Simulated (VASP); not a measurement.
# Al2Cl (P4mm) in VASP: reference runs

Reference runs on Al2Cl: the cell as given.

Program: VASP 6.6.1. These are calculated values, not measurements. Logs are shortened: lines on timing, memory, paths and dates and some standing lists are left out, and cuts for length are marked.

## Step 1: Starting point

The structure is tetragonal, space group P4mm (No. 99). Conventional cell: a = 3.789 Å, b = 3.789 Å, c = 4.767 Å, α = 90.00°, β = 90.00°, γ = 90.00°. Al (site symmetry 2mm) has 2 Cl at 1.90 Å as nearest neighbours. Around Cl (site symmetry 4mm) lie 4 Al at 1.90 Å.

The cell was built by a generator and needn't be a form met in nature.

## Step 2: Single point, PBE

INCAR reads:

```
SYSTEM = Al2Cl
PREC = Accurate
ENCUT = 520
EDIFF = 1E-7
ISMEAR = -1
SIGMA = 0.05
LREAL = .FALSE.
LASPH = .TRUE.
NELM = 80
ALGO = Normal
ISIF = 2
LWAVE = .FALSE.
LCHARG = .TRUE.
GGA = PE
LELF = .TRUE.
LVHAR = .TRUE.
NBANDS = 14
```

KPOINTS reads:

```
Automatic mesh
0
G
  7 7 6
  0 0 0
```

POSCAR reads:

```
Al2Cl
1.0
    3.7891741700      0.0000000000      0.0000000000
    0.0000000000      3.7891741700      0.0000000000
    0.0000000000      0.0000000000      4.7668408700
Al Cl
2 1
Direct
    0.5000000000      0.0000000000      0.3480306200
    0.0000000000      0.5000000000      0.3480306200
    0.0000000000      0.0000000000      0.3848475800
```

Potentials or basis: VASP PAW PBE potentials, release 64 (Al, Cl).

Launch:

```sh
$ cat potpaw_PBE.64/Al/POTCAR potpaw_PBE.64/Cl/POTCAR > POTCAR
$ mpirun -np 1 vasp_std > vasp.out
```

OUTCAR:

```text
SYSTEM = Al2Cl
   PREC = Accurate
   ENCUT = 520
   EDIFF = 1E-7
   ISMEAR = -1
   LREAL = .FALSE.
   LASPH = .TRUE.
   NELM = 80
   ISIF = 2
   GGA = PE

 ion  position               nearest neighbor table
   1  0.500  0.000  0.348-   3 1.90   3 1.90   2 2.68   2 2.68   2 2.68   2 2.68
   2  0.000  0.500  0.348-   3 1.90   3 1.90   1 2.68   1 2.68   1 2.68   1 2.68
   3  0.000  0.000  0.385-   1 1.90   2 1.90   2 1.90   1 1.90

  LATTYP: Found a simple tetragonal cell.
 ALAT       =     3.7891741700
 C/A-ratio  =     1.2580157723

  Lattice vectors:

 A1 = (   3.7891741700,   0.0000000000,   0.0000000000)
 A2 = (   0.0000000000,   3.7891741700,   0.0000000000)
 A3 = (   0.0000000000,   0.0000000000,   4.7668408700)

Analysis of symmetry for initial positions (statically):
=====================================================================
 Subroutine PRICEL returns:
 Original cell was already a primitive cell.

 Routine SETGRP: Setting up the symmetry group for a
 simple tetragonal supercell.

 Subroutine GETGRP returns: Found  8 space group operations
 (whereof  8 operations were pure point group operations)
 out of a pool of 16 trial point group operations.

The static configuration has the point symmetry C_4v.

Analysis of symmetry for dynamics (positions and initial velocities):
=====================================================================
 Subroutine PRICEL returns:
 Original cell was already a primitive cell.

 Routine SETGRP: Setting up the symmetry group for a
 simple tetragonal supercell.

 Subroutine GETGRP returns: Found  8 space group operations
 (whereof  8 operations were pure point group operations)
 out of a pool of 16 trial point group operations.

The dynamic configuration has the point symmetry C_4v.

 Subroutine INISYM returns: Found  8 space group operations
 (whereof  8 operations are pure point group operations),
 and found     1 'primitive' translations

----------------------------------------------------------------------------------------

                                     Primitive cell

  volume of cell :      68.4415

  direct lattice vectors                    reciprocal lattice vectors
     3.789174170  0.000000000  0.000000000     0.263909748  0.000000000  0.000000000
     0.000000000  3.789174170  0.000000000     0.000000000  0.263909748  0.000000000
     0.000000000  0.000000000  4.766840870     0.000000000  0.000000000  0.209782543

  length of vectors
     3.789174170  3.789174170  4.766840870     0.263909748  0.263909748  0.209782543

  position of ions in fractional coordinates (direct lattice)
     0.500000000  0.000000000  0.348030620
     0.000000000  0.500000000  0.348030620
     0.000000000  0.000000000  0.384847580

  ion indices of the primitive-cell ions
   primitive index   ion index
                 1           1
                 2           2
                 3           3

----------------------------------------------------------------------------------------

 KPOINTS: Automatic mesh

Automatic generation of k-mesh.
 Grid dimensions read from file:
 generate k-points for:    7    7    6

 Generating k-lattice:

  Cartesian coordinates                     Fractional coordinates (reciprocal lattice)
     0.037701393  0.000000000  0.000000000     0.142857143  0.000000000  0.000000000
     0.000000000  0.037701393  0.000000000     0.000000000  0.142857143  0.000000000
     0.000000000  0.000000000  0.034963757     0.000000000  0.000000000  0.166666667

  Length of vectors
     0.037701393  0.037701393  0.034963757

  Shift w.r.t. Gamma in fractional coordinates (k-lattice)
     0.000000000  0.000000000  0.000000000

 Subroutine IBZKPT returns following result:
 ===========================================

 Found     40 irreducible k-points:

 Following reciprocal coordinates:
            Coordinates               Weight
  0.000000  0.000000  0.000000      1.000000
  0.142857  0.000000  0.000000      4.000000
  0.285714  0.000000  0.000000      4.000000
  0.428571  0.000000  0.000000      4.000000
  0.142857  0.142857  0.000000      4.000000
  0.285714  0.142857  0.000000      8.000000
[... 16 lines left out ...]
  0.285714  0.000000  0.333333      8.000000
  0.428571  0.000000  0.333333      8.000000
 [... further k-points ...]
   k-points           NKPTS =     40   k-points in BZ     NKDIM =     40   number of bands    NBANDS=     14
   number of dos      NEDOS =    301   number of ions     NIONS =      3
   total plane-waves  NPLWV =  28224
   dimension x,y,z NGX =    28 NGY =   28 NGZ =   36
   dimension x,y,z NGXF=    56 NGYF=   56 NGZF=   72
   ions per type =               2   1
   NGX,Y,Z   is equivalent  to a cutoff of  12.28, 12.28, 12.56 a.u.
   NGXF,Y,Z  is equivalent  to a cutoff of  24.57, 24.57, 25.11 a.u.
 SYSTEM =  Al2Cl
   PREC   = accura    normal or accurate (medium, high low for compatibility)
   ISTART =      0    job   : 0-new  1-cont  2-samecut
   ICHARG =      2    charge: 1-file 2-atom 10-const
   ISPIN  =      1    spin polarized calculation?
   LNONCOLLINEAR =      F non collinear calculations
   LSORBIT =      F    spin-orbit coupling
   LASPH  =      T    aspherical Exc in radial PAW
   ENCUT  =  520.0 eV  38.22 Ry    6.18 a.u.   7.05  7.05  8.86*2*pi/ulx,y,z
   NELM   =     80;   NELMIN=  2; NELMDL= -5     # of ELM steps
   EDIFF  = 0.1E-06   stopping-criterion for ELM
   LREAL  =      F    real-space projection
   EDIFFG = 0.1E-05   stopping-criterion for IOM
   NSW    =      0    number of steps for IOM
   IBRION =     -1    ionic relax: 0-MD 1-quasi-New 2-CG
   NFREE  =      0    steps in history (QN), initial steepest desc. (CG)
   ISIF   =      2    stress and relaxation
   ISYM   =      2    0-nonsym 1-usesym 2-fastsym
   POTIM  = 0.5000    time-step for ionic-motion
   TEBEG  =    0.0;   TEEND  =   0.0 temperature during run
   PSTRESS=    0.0 pullay stress
   NELECT =      13.0000    total number of electrons
   NUPDOWN=      -1.0000    fix difference up-down
   EMIN   =  10.00;   EMAX   =-10.00  energy-range for DOS
   EFERMI =   0.00;   METHOD = LEGACY
   ISMEAR =    -1;   SIGMA  =   0.05  broadening in eV -4-tet -1-fermi 0-gaus
   EFERMI_NEDOS =   21; number of points for ismear=-14 and -15
   IALGO  =     38    algorithm
   IMIX   =      4    mixing-type and parameters
     AMIX     =   0.40;   BMIX     =  1.00
     AMIX_MAG =   1.60;   BMIX_MAG =  1.00
  volume/ion in A,a.u.               =      22.81       153.96
  Fermi-wavevector in a.u.,A,eV,Ry     =   0.941057  1.778340 12.049165  0.885589
  Thomas-Fermi vector in A             =   2.068530
   LORBIT       =      0    0 simple, 1 ext, 2 COOP (PROOUT), +10 PAW based schemes
   GGA     = PE    functional components
   LHFCALC =     F    Hartree Fock is set to
   AEXX    =    0.0000 exact exchange contribution
   IVDW    =     0    specifies the selected vdW correction
   LEPSILON=     F    determine dielectric tensor
   LRPA    =     F    only Hartree local field effects (RPA)
 non-spin polarized calculation
  energy-cutoff  :      520.00
  volume of cell :       68.44
 maximum number of plane-waves:      1868
   NGX = 15   NGY = 15   NGZ = 17

 number of electron      13.0000002 magnetization

 Free energy of the ion-electron system (eV)
  ---------------------------------------------------
  ext. energy  EPLUGINS =         0.00000000
  ---------------------------------------------------
  free energy    TOTEN  =         1.21693613 eV

  energy without entropy =        1.23847711  energy(sigma->0) =        1.22770662

 E-fermi :   4.9108     XC(G=0):  -8.3274

 val. band max:        4.8934753132   @ k =   0.2857   0.1429   0.1667
 cond. band min:       4.9261792258   @ k =   0.2857   0.0000   0.5000
 fundamental gap:      0.0327039126
 Fermi energy:         4.9108270430

 k-point     1 :       0.0000    0.0000    0.0000
  band No.  band energies     occupation
      1     -17.5478      2.00000
      2      -6.2169      2.00000
      3      -6.2169      2.00000
      4      -4.2655      2.00000
      5       0.0968      2.00000
      6       4.1523      2.00000
      7       5.7445      0.00000
      8       7.5533      0.00000
      9       7.5716      0.00000
     10       8.8345      0.00000
     11       8.8345      0.00000
     12      10.0685      0.00000
     13      10.0685      0.00000
     14      10.9381      0.00000

 k-point     2 :       0.1429    0.0000    0.0000
  band No.  band energies     occupation
      1     -17.4966      2.00000
      2      -6.5635      2.00000
      3      -6.1935      2.00000
      4      -4.2178      2.00000
      5       0.5111      2.00000
      6       4.3833      1.99995
      7       5.8723      0.00000
      8       6.5741      0.00000
      9       6.7046      0.00000
     10       8.9634      0.00000
     11       9.1019      0.00000
     12       9.5008      0.00000
     13      11.3657      0.00000
     14      12.1889      0.00000

 k-point     3 :       0.2857    0.0000    0.0000
  band No.  band energies     occupation
      1     -17.3772      2.00000
      2      -7.2408      2.00000
      3      -6.1398      2.00000
      4      -4.1067      2.00000
      5       1.4615      2.00000
      6       4.5410      1.99877
      7       5.4032      0.00011
      8       5.4261      0.00007
      9       6.5314      0.00000
     10       8.8870      0.00000
     11       9.3580      0.00000
     12       9.4436      0.00000
     13      11.0381      0.00000
     14      13.7411      0.00000

 k-point     4 :       0.4286    0.0000    0.0000
  band No.  band energies     occupation
      1     -17.2765      2.00000
      2      -7.7185      2.00000
      3      -6.0954      2.00000
      4      -4.0124      2.00000
      5       2.6081      2.00000
      6       3.7604      2.00000
      7       4.7985      1.80877
      8       4.8312      1.66218
      9       7.2973      0.00000
     10       8.9723      0.00000
     11       9.6597      0.00000
     12       9.7495      0.00000
     13      10.0468      0.00000
     14      13.4640      0.00000

 k-point     5 :       0.1429    0.1429    0.0000
  band No.  band energies     occupation
      1     -17.4457      2.00000
      2      -6.5709      2.00000
      3      -6.4898      2.00000
      4      -4.1717      2.00000
      5       0.8816      2.00000
      6       4.6421      1.99078
      7       5.5195      0.00001
      8       6.0539      0.00000
      9       6.8105      0.00000
     10       7.6604      0.00000
     11      10.2469      0.00000
[... 276 lines left out ...]
 k-point    22 :       0.1429    0.0000    0.3333
  band No.  band energies     occupation
      1     -17.4905      2.00000
      2      -6.5526      2.00000
      3      -6.1876      2.00000
      4      -4.3888      2.00000
      5       0.8285      2.00000
      6       4.5165      1.99925
      7       4.8836      1.26553
      8       6.6103      0.00000
      9       7.5696      0.00000
     10       8.7141      0.00000
     11       9.2578      0.00000
     12       9.6453      0.00000
     13      11.4908      0.00000
     14      11.5450      0.00000

 k-point    23 :       0.2857    0.0000    0.3333
  band No.  band energies     occupation
      1     -17.3715      2.00000
      2      -7.2235      2.00000
      3      -6.1343      2.00000
      4      -4.2560      2.00000
      5       1.7757      2.00000
      6       4.1945      2.00000
      7       4.8933      1.17329
      8       5.4687      0.00003
      9       7.1829      0.00000
     10       8.8275      0.00000
     11       9.0806      0.00000
     12       9.9157      0.00000
     13      12.5800      0.00000
     14      13.6030      0.00000

 k-point    24 :       0.4286    0.0000    0.3333
  band No.  band energies     occupation
      1     -17.2712      2.00000
      2      -7.6980      2.00000
      3      -6.0904      2.00000
      4      -4.1418      2.00000
      5       2.8369      2.00000
      6       3.6387      2.00000
      7       4.3826      1.99995
      8       4.8421      1.59634
      9       7.3405      0.00000
     10       9.4344      0.00000
     11       9.5404      0.00000
     12      10.4023      0.00000
     13      11.0996      0.00000
     14      13.0602      0.00000

 [... further k-points ...]
[... 5 lines left out ...]
  --------------------------------------------------------------------------------------
  -------------------------------------------------------------------------------------
  Total       32.8882692     32.8882692     -1.0667782      0.0000000     -0.0000000      0.0000000
  in kB      769.8955519    769.8955519    -24.9726658      0.0000000     -0.0000000      0.0000000
  external PRESSURE =     504.9394794 kB  Pullay stress =       0.0000000 kB

 VOLUME and BASIS-vectors are now :
 -----------------------------------------------------------------------------
  energy-cutoff  :      520.00
  volume of cell :       68.44
      direct lattice vectors                 reciprocal lattice vectors
     3.789174170  0.000000000  0.000000000     0.263909748  0.000000000  0.000000000
     0.000000000  3.789174170  0.000000000     0.000000000  0.263909748  0.000000000
     0.000000000  0.000000000  4.766840870     0.000000000  0.000000000  0.209782543

 POSITION                                       TOTAL-FORCE (eV/Angst)
 -----------------------------------------------------------------------------------
      1.89459      0.00000      1.65901         0.000000      0.000000     -1.714030
      0.00000      1.89459      1.65901        -0.000000     -0.000000     -1.714030
      0.00000      0.00000      1.83451         0.000000      0.000000      3.428060
 -----------------------------------------------------------------------------------
    total drift:                               -0.000000     -0.000000     -0.000105

  FREE ENERGIE OF THE ION-ELECTRON SYSTEM (eV)
  ---------------------------------------------------
  free  energy   TOTEN  =         1.2169361334 eV

  energy  without entropy=        1.2384771079  energy(sigma->0) =        1.22770662
```

It took 20 s on 1 thread of Intel Xeon Platinum 8559C (Emerald Rapids), shared host; peak memory 0.18 GiB.

Results:

- Free energy: 1.2169 eV
- Pressure: 50.5 GPa
- Largest force: 3.428 eV/Å
- Band gap on the k mesh: none (metal or under the smearing width)

Forces on the atoms (eV/Å):
```
Al   0.000  0.000 -1.714
Al   0.000  0.000 -1.714
Cl   0.000  0.000  3.428
```

Stress tensor (GPa, compression positive):
```
76.99  0.00  0.00
 0.00 76.99  0.00
 0.00  0.00 -2.50
```

Levels at points of the mesh, in eV from the Fermi level:
| k point | band 3 | band 4 | band 5 | band 6 | band 7 | band 8 | band 9 | band 10 |
| --- | --- | --- | --- | --- | --- | --- | --- | --- |
| (0.00, 0.00, 0.00) | -11.13 | -9.18 | -4.81 | -0.76 | 0.83 | 2.64 | 2.66 | 3.92 |
| (0.00, 0.00, 0.50) | -11.12 | -9.41 | -4.39 | -0.59 | -0.02 | 2.68 | 3.48 | 3.48 |

Caveat: the pressure on the cell as given is tens of GPa; this functional lacks dispersion, which binds the layers, so the pressure and a relaxed spacing across them are unreliable; an odd number of electrons without spin polarisation forces a metal; a magnetic or distorted state may lie lower.
